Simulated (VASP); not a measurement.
```yaml
crystal:
  lattice:
    - [0.00000, 2.20535, 2.20535]
    - [2.20535, 0.00000, 2.20535]
    - [2.20535, 2.20535, 0.00000]
  atoms:
    - { symbol: Nb, position: [0.50000, 0.50000, 0.50000] }
    - { symbol: N, position: [0.00000, 0.00000, 0.00000] }
```

These are r2SCAN meta-GGA, VASP's PBE PAW potentials (set 64) (plane waves; VASP) values and carry that method's errors. Numerical set-up: 520 eV cut-off, 16×16×16 Γ-centred mesh, tetrahedra with Blöchl corrections, potentials Nb_sv N.

### Question
Give the energies of bands 6 to 12 at the high-symmetry points, in eV from the Fermi level.

### Answer

| band | Γ | X | U | L | W |
|---|---|---|---|---|---|
| 6 | -3.60 | -6.07 | -7.09 | -9.44 | -6.99 |
| 7 | -3.60 | -5.07 | -6.29 | -7.37 | -6.30 |
| 8 | -3.60 | -4.29 | -5.93 | -7.37 | -6.30 |
| 9 | -2.03 | -4.29 | -1.94 | 1.48 | -0.11 |
| 10 | -2.03 | 1.69 | 1.98 | 1.48 | -0.11 |
| 11 | -2.03 | 2.76 | 2.19 | 2.03 | 2.77 |
| 12 | -0.06 | 2.76 | 4.17 | 4.89 | 3.52 |

It has no gap at this level: it comes out as a metal or semimetal.

The structure comes from a computed database's NbN entry (Fm-3m); how it stands against other phases isn't given here. It was relaxed first. VASP warned that the highest band is occupied, so more bands are needed.
